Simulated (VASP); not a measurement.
# AlO4F (P1) in VASP: single point with r2SCAN

Aim: the single point of AlO4F with r2SCAN.

Everything below comes from runs of VASP 6.6.1. Logs are shortened: lines on timing, memory, paths and dates and some standing lists are left out, and cuts for length are marked.

### 1 The structure

The typed cell holds 12 atoms: a = 4.755 Å, b = 4.910 Å, c = 8.155 Å, α = 88.81°, β = 89.17°, γ = 118.85°.

The cell was built by a generator and needn't be a form met in nature.

### 2 Single point, r2SCAN

File POSCAR:

```
AlO4F
1.0
    4.7546145900     -0.0122823500      0.0353494800
   -2.3585845500      4.3056490000      0.0506802900
    0.0577618500      0.1282123800      8.1538628800
Al F O
2 2 8
Direct
    0.3533950000      0.6332760000      0.0627050000
    0.6305950000      0.3533710000      0.5662560000
    0.3223160000      0.7046860000      0.4394490000
    0.6790040000      0.2861040000      0.9348230000
    0.3396580000      0.6705760000      0.2599270000
    0.6686250000      0.3286320000      0.7640460000
    0.5340100000      0.9702640000      0.9747120000
    0.4550120000      0.0167340000      0.4774130000
    0.9990480000      0.4484760000      0.9889460000
    0.9861710000      0.5495360000      0.4846360000
    0.5325770000      0.4353760000      0.0273910000
    0.4659610000      0.5538160000      0.5254620000
```

File INCAR.step1:

```
SYSTEM = AlO4F
PREC = Accurate
ENCUT = 520
ISMEAR = 1
SIGMA = 0.2863
LREAL = .False.
LASPH = .True.
NELM = 100
NBANDS = 46
NELECT = 66.0
GGA = PE
ALGO = Normal
EDIFF = 1E-4
LWAVE = .True.
LCHARG = .False.
```

File INCAR.step2:

```
SYSTEM = AlO4F
PREC = Accurate
ENCUT = 520
EDIFF = 1E-6
ISMEAR = 1
SIGMA = 0.2863
LREAL = .False.
LASPH = .True.
NELM = 100
ALGO = Normal
ISIF = 2
LWAVE = .False.
LCHARG = .True.
METAGGA = R2SCAN
LMIXTAU = .True.
LELF = .True.
LVHAR = .True.
NBANDS = 46
NELECT = 66.0
ISTART = 1
```

File KPOINTS:

```
regular mesh
0
Gamma
  4 4 3
  0 0 0
```

Potentials or basis: VASP PAW PBE potentials, release 64 (Al, F, O).

Command:

```bash
cat potpaw_PBE.64/Al/POTCAR potpaw_PBE.64/F/POTCAR potpaw_PBE.64/O/POTCAR > POTCAR
cp INCAR.step1 INCAR
mpirun -np 1 vasp_std > vasp.out
cp INCAR.step2 INCAR
mpirun -np 1 vasp_std > vasp.out
```

OUTCAR:

```text
SYSTEM = AlO4F
   PREC = Accurate
   ENCUT = 520
   EDIFF = 1E-6
   ISMEAR = 1
   LREAL = .False.
   LASPH = .True.
   NELM = 100
   ISIF = 2
   METAGGA = R2SCAN
   NELECT = 66.0
   ISTART = 1

 ion  position               nearest neighbor table
   1  0.353  0.633  0.063-   7 1.60  11 1.60   9 1.61   5 1.63
   2  0.631  0.353  0.566-  12 1.56  10 1.61   6 1.63   8 1.64
   3  0.322  0.705  0.439-   8 1.39  12 1.41  10 1.44   5 1.48
   4  0.679  0.286  0.935-   7 1.39   6 1.41   9 1.42  11 1.45
   5  0.340  0.671  0.260-   3 1.48   1 1.63
   6  0.669  0.329  0.764-   4 1.41   2 1.63
   7  0.534  0.970  0.975-   4 1.39   1 1.60
   8  0.455  0.017  0.477-   3 1.39   2 1.64
   9  0.999  0.448  0.989-   4 1.42   1 1.61
  10  0.986  0.550  0.485-   3 1.44   2 1.61
  11  0.533  0.435  0.027-   4 1.45   1 1.60
  12  0.466  0.554  0.525-   3 1.41   2 1.56

  LATTYP: Found a triclinic cell.
 ALAT       =     4.9174544497
 B/A-ratio  =     0.9669152827
 C/A-ratio  =     1.6583936830
 COS(alpha) =     0.0144755386
 COS(beta)  =     0.0346698292
 COS(gamma) =     0.4851097159

  Lattice vectors:

 A1 = (  -2.3960300400,  -4.2933666500,  -0.0860297700)
 A2 = (  -4.7546145900,   0.0122823500,  -0.0353494800)
 A3 = (  -0.0577618500,  -0.1282123800,  -8.1538628800)

Analysis of symmetry for initial positions (statically):
=====================================================================
 Subroutine PRICEL returns:
 Original cell was already a primitive cell.

 Routine SETGRP: Setting up the symmetry group for a
 triclinic supercell.

 Subroutine GETGRP returns: Found  1 space group operations
 (whereof  1 operations were pure point group operations)
 out of a pool of  2 trial point group operations.

The static configuration has the point symmetry C_1 .

Analysis of symmetry for dynamics (positions and initial velocities):
=====================================================================
 Subroutine PRICEL returns:
 Original cell was already a primitive cell.

 Routine SETGRP: Setting up the symmetry group for a
 triclinic supercell.

 Subroutine GETGRP returns: Found  1 space group operations
 (whereof  1 operations were pure point group operations)
 out of a pool of  2 trial point group operations.

The dynamic configuration has the point symmetry C_1 .

 Subroutine INISYM returns: Found  1 space group operations
[... 128 lines left out ...]
   NELECT =      66.0000    total number of electrons
   NUPDOWN=      -1.0000    fix difference up-down
   EMIN   =  10.00;   EMAX   =-10.00  energy-range for DOS
   EFERMI =   0.00;   METHOD = LEGACY
   ISMEAR =     1;   SIGMA  =   0.29  broadening in eV -4-tet -1-fermi 0-gaus
   EFERMI_NEDOS =   21; number of points for ismear=-14 and -15
   IALGO  =     38    algorithm
   IMIX   =      4    mixing-type and parameters
     AMIX     =   0.40;   BMIX     =  1.00
     AMIX_MAG =   1.60;   BMIX_MAG =  1.00
  volume/ion in A,a.u.               =      13.89        93.71
  Fermi-wavevector in a.u.,A,eV,Ry     =   1.202262  2.271946 19.666325  1.445434
  Thomas-Fermi vector in A             =   2.338048
   LORBIT       =      0    0 simple, 1 ext, 2 COOP (PROOUT), +10 PAW based schemes
   METAGGA = R2SCAN    functional components
   LHFCALC =     F    Hartree Fock is set to
   AEXX    =    0.0000 exact exchange contribution
   IVDW    =     0    specifies the selected vdW correction
   LEPSILON=     F    determine dielectric tensor
   LRPA    =     F    only Hartree local field effects (RPA)
 non-spin polarized calculation
 Methfessel and Paxton  Order N= 1 SIGMA  =   0.29
  energy-cutoff  :      520.00
  volume of cell :      166.64
 maximum number of plane-waves:      4504
   NGX = 17   NGY = 19   NGZ = 31

 number of electron      66.0000002 magnetization

 Free energy of the ion-electron system (eV)
  ---------------------------------------------------
  ext. energy  EPLUGINS =         0.00000000
  ---------------------------------------------------
  free energy    TOTEN  =       -42.87831289 eV

  energy without entropy =      -42.86600988  energy(sigma->0) =      -42.87421188

 E-fermi :  -2.2092     XC(G=0):  -8.1965

 val. band max:       -2.2117235899   @ k =  -0.2500   0.2500  -0.0000
 cond. band min:      -2.1770770356   @ k =   0.0000  -0.0000   0.3333
 fundamental gap:      0.0346465543
 Fermi energy:        -2.2091974583

 k-point     1 :       0.0000    0.0000    0.0000
  band No.  band energies     occupation
      1     -36.7750      2.00000
      2     -36.2018      2.00000
      3     -23.0436      2.00000
      4     -22.9157      2.00000
      5     -22.8426      2.00000
      6     -22.2790      2.00000
[... 1141 lines left out ...]
     44      10.6749      0.00000
     45      11.1407      0.00000

 [... further k-points ...]

 [bands above 45 left out]

------------------------ aborting loop because EDIFF is reached ----------------------------------------

  FORCE on cell =-STRESS in cart. coord.  units (eV):
  Direction    XX          YY          ZZ          XY          YZ          ZX
  --------------------------------------------------------------------------------------
  -------------------------------------------------------------------------------------
  Total       34.8789377     33.9799536     33.4098680     -2.1208049     -0.3182692      0.9832062
  in kB      335.3535016    326.7099625    321.2287116    -20.3910844     -3.0600896      9.4533168
  external PRESSURE =     327.7640586 kB  Pullay stress =       0.0000000 kB

 VOLUME and BASIS-vectors are now :
 -----------------------------------------------------------------------------
  energy-cutoff  :      520.00
  volume of cell :      166.64
      direct lattice vectors                 reciprocal lattice vectors
     4.754614590 -0.012282350  0.035349480     0.210644756  0.115427681 -0.003307204
    -2.358584550  4.305649000  0.050680290     0.000628198  0.232640253 -0.003662515
     0.057761850  0.128212380  8.153862880    -0.000917114 -0.001946388  0.122678360

 POSITION                                       TOTAL-FORCE (eV/Angst)
 -----------------------------------------------------------------------------------
      0.19024      2.73036      0.55587        -1.021049      0.319086      1.183740
      2.19749      1.58635      4.65737         1.893682     -3.055156      1.363045
     -0.10419      3.08651      3.63031         0.247388      0.381881      0.813754
      2.60760      1.34338      7.66092        -0.239251     -0.995176     -1.057600
      0.04835      2.91642      2.16540         0.889240     -0.782092     -3.473807
      2.44808      1.50472      6.27022        -0.086254      1.024957     -3.100269
      0.30686      4.29603      8.01572         0.668772     -1.825019     -1.721703
      2.15151      0.12767      3.90969        -0.738695      3.056431     -0.980662
      3.74944      2.04550      8.12177         2.600809      0.969723      0.252806
      3.42073      2.41613      4.01437        -2.712353     -0.314604     -0.811350
      1.50691      1.87155      0.26423        -1.338216      0.454748      4.506866
      0.93959      2.44618      4.32908        -0.164072      0.765221      3.025180
 -----------------------------------------------------------------------------------
    total drift:                                0.000085      0.000458      0.000356

  FREE ENERGIE OF THE ION-ELECTRON SYSTEM (eV)
  ---------------------------------------------------
  free  energy   TOTEN  =       -42.8783128869 eV

  energy  without entropy=      -42.8660098772  energy(sigma->0) =      -42.87421188
```

OUTCAR.step1:

```text
SYSTEM = AlO4F
   PREC = Accurate
   ENCUT = 520
   ISMEAR = 1
   LREAL = .False.
   LASPH = .True.
[... 1421 lines left out ...]
      3.42073      2.41613      4.01437        -3.414235     -0.843850     -0.547256
      1.50691      1.87155      0.26423        -1.819314      0.838176      4.699104
      0.93959      2.44618      4.32908         0.403205      0.361906      3.283986
 -----------------------------------------------------------------------------------
    total drift:                               -0.000132      0.008709     -0.009453

  FREE ENERGIE OF THE ION-ELECTRON SYSTEM (eV)
  ---------------------------------------------------
  free  energy   TOTEN  =       -26.8437479886 eV

  energy  without entropy=      -26.8126423377  energy(sigma->0) =      -26.83337944
```

OSZICAR.step1:

```text
N       E                     dE             d eps       ncg     rms          rms(c)
DAV:   1     0.506669242974E+03    0.50667E+03   -0.34995E+04  2392   0.132E+03
DAV:   2    -0.620348256052E+01   -0.51287E+03   -0.49343E+03  3244   0.323E+02
DAV:   3    -0.459058123754E+02   -0.39702E+02   -0.39008E+02  2882   0.936E+01
DAV:   4    -0.464324026050E+02   -0.52659E+00   -0.52560E+00  2848   0.120E+01
DAV:   5    -0.464408705029E+02   -0.84679E-02   -0.84658E-02  2888   0.146E+00    0.314E+01
DAV:   6    -0.351568243721E+02    0.11284E+02   -0.64703E+01  2784   0.647E+01    0.297E+01
DAV:   7    -0.349949895214E+02    0.16183E+00   -0.53558E+01  2788   0.421E+01    0.277E+01
DAV:   8    -0.279290676641E+02    0.70659E+01   -0.20206E+01  2720   0.206E+01    0.103E+01
DAV:   9    -0.271695031716E+02    0.75956E+00   -0.27308E+00  2704   0.974E+00    0.654E+00
DAV:  10    -0.269515194017E+02    0.21798E+00   -0.88733E-01  2692   0.747E+00    0.415E+00
DAV:  11    -0.269134157466E+02    0.38104E-01   -0.39505E-01  2800   0.523E+00    0.281E+00
DAV:  12    -0.268560502858E+02    0.57365E-01   -0.18390E-01  3100   0.327E+00    0.163E+00
DAV:  13    -0.268455364598E+02    0.10514E-01   -0.63249E-02  2632   0.161E+00    0.752E-01
DAV:  14    -0.268422132262E+02    0.33232E-02   -0.13290E-02  2720   0.828E-01    0.321E-01
DAV:  15    -0.268437568601E+02   -0.15436E-02   -0.46208E-03  2452   0.460E-01    0.190E-01
DAV:  16    -0.268439567793E+02   -0.19992E-03   -0.12765E-03  2632   0.260E-01    0.142E-01
DAV:  17    -0.268437959534E+02    0.16083E-03   -0.40506E-04  1972   0.151E-01    0.544E-02
DAV:  18    -0.268437479886E+02    0.47965E-04   -0.13295E-04  1436   0.718E-02
   1 F= -.26843748E+02 E0= -.26833379E+02  d E =-.311057E-01
```

Wall time 11 min (1 thread of AMD EPYC 9R45 (Zen 5), shared host); peak memory 0.37 GiB.

What came out:

```
Free energy            : -42.8783 eV
Largest force          : 4.723 eV/Å
Band gap on the k mesh : none (metal or under the smearing width)
```

Forces in eV/Å, atoms in the order of the input:
```
Al  -1.021  0.319  1.184
Al   1.894 -3.055  1.363
F    0.247  0.382  0.814
F   -0.239 -0.995 -1.058
O    0.889 -0.782 -3.474
O   -0.086  1.025 -3.100
O    0.669 -1.825 -1.722
O   -0.739  3.056 -0.981
O    2.601  0.970  0.253
O   -2.712 -0.315 -0.811
O   -1.338  0.455  4.507
O   -0.164  0.765  3.025
```

Caveat: the k mesh is coarse (spacing up to 0.38 Å⁻¹), so the values aren't converged; the cell carries a net charge on a neutralising background, which shifts energy and pressure; the cell is charged against a uniform background, so pressure and absolute levels hang on convention; the pressure on the cell as given is tens of GPa; the PAW data sets were made with another functional, which shifts forces and pressure a little.
